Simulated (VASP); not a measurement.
VASP runs on IrSe2 (space group Pnnm) share one base input (PBE GGA, plane waves, VASP's PBE PAW potentials (set 64)) and change the settings named in each case.

**POSCAR**
```
IrSe2
6.0977050
  0.8193415392   0.0000000000   0.0000000000
  0.0000000000   1.0000000000   0.0000000000
  0.0000000000   0.0000000000   0.6242671628
Ir Se
2 4
Cart
  0.0000000000   0.0000000000   0.0000000000
  0.4096707696   0.5000000000   0.3121335814
  0.1641960444   0.3787000000   0.0000000000
  0.5738668140   0.1213000000   0.3121335814
  0.2454747251   0.8787000000   0.3121335814
  0.6551454947   0.6213000000   0.0000000000
```

**INCAR**
```
NELM = 100   ! most electronic steps
SIGMA = 0.136
ENCUT = 300
PREC = Accurate
LWAVE = .False.
ISMEAR = -1
ISIF = 2   ! forces and stress, cell fixed
LREAL = .False.
LMAXMIX = 6   ! l cut-off of mixed one-centre charges
LCHARG = .False.
LASPH = .True.   ! aspherical one-centre terms
EDIFF = 1E-6
SYSTEM = IrSe2
ALGO = Normal
GGA = PE   ! PBE
```

**KPOINTS**
```
Automatic mesh
0
G
  3 2 3
```

POTCAR, in this order: Ir Se (PBE.64 set). Program: vasp_std.

| change | E(σ→0) (eV/atom) | pressure (GPa) | largest force (eV/Å) | −TS (eV) |
|---|---|---|---|---|
| base run | -5.4653 | 3.30 | 1.290 | -0.2927 |
| GGA removed, POTCAR Ir Se (LDA.64 set) | -6.4446 | -4.34 | 1.338 | -0.2916 |
| GGA_COMPAT = .FALSE., LNONCOLLINEAR = .TRUE., LSORBIT = .TRUE., MAGMOM = 0.0 0.0 0.0 0.0 0.0 0.0 0.0 0.0 0.0 0.0 0.0 0.0 0.0 0.0 0.0 0.0 0.0 0.0, program vasp_ncl | -5.6043 | 3.81 | 1.317 | -0.2915 |
| KPOINTS 2×2×2 Γ-centred mesh | -5.4832 | 2.81 | 1.837 | -0.2337 |
 Energies of different potentials or functionals have different zeros.  Unless said otherwise, spin-orbit coupling is left out, though it shifts the bands of the heavy elements here. At 300 eV the pressure can carry a Pulay error. Both k-meshes are coarse for this metallic cell: the largest force differs between them by far more than the functional or spin-orbit coupling changes it, so the forces and pressures aren't converged values.

Left out are runs that ran out of time, are held back, or changed the cell or the kind of run, fixed moments of cells without a moment, rows past the twelfth, gaps on odd meshes, pressures of charged cells and columns that move by less than the noise.

The structure was generated: IrSe2 was put into an ordered model structure, which need not be its known phase. The cell was not relaxed at this level, forces remain on its atoms.
